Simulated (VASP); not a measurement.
A cell of AlSb (zinc blende) near equilibrium:

```
AlSb
1.0
    0.00000     3.11584     3.11584
    3.11584     0.00000     3.11584
    3.11584     3.11584     0.00000
Al Sb
1 1
Direct
  0.00000   0.00000   0.00000
  0.25000   0.25000   0.25000
```

Method: PBE GGA, VASP's PBE PAW potentials (set 64) (plane waves; VASP 6.6.1).

Unless said otherwise, spin-orbit coupling is left out, though it shifts the bands of the heavy elements here.

```
run               ΔE (meV/atom)    σxx    σyy    σzz  largest shear component, with its sign (GPa)  largest force (eV/Å)  gap (eV)
----------------  -------------  -----  -----  -----  --------------------------------------------  --------------------  --------
as it is                    0.0   0.02   0.02   0.02                                          0.00                 0.000      1.22
after one change            2.0  -0.66  -1.06  -1.06                                          0.00                 0.000      1.07
```
Stress is in GPa, positive when the cell is compressed; gaps are those on the k-mesh, and 0.00 means metallic.

Task: Name the change that produced these shifts.
(A) biaxial strain of +1.0 % in the yz plane
(B) shear strain γ_xy = -1.0 % with the ions relaxed
(C) shear strain γ_xy = -3.0 %
(D) atom 2 (Sb) moved by -0.075 Å along y

Result: A, biaxial strain of +1.0 % in the yz plane

The compound is AlSb in the zinc blende structure.
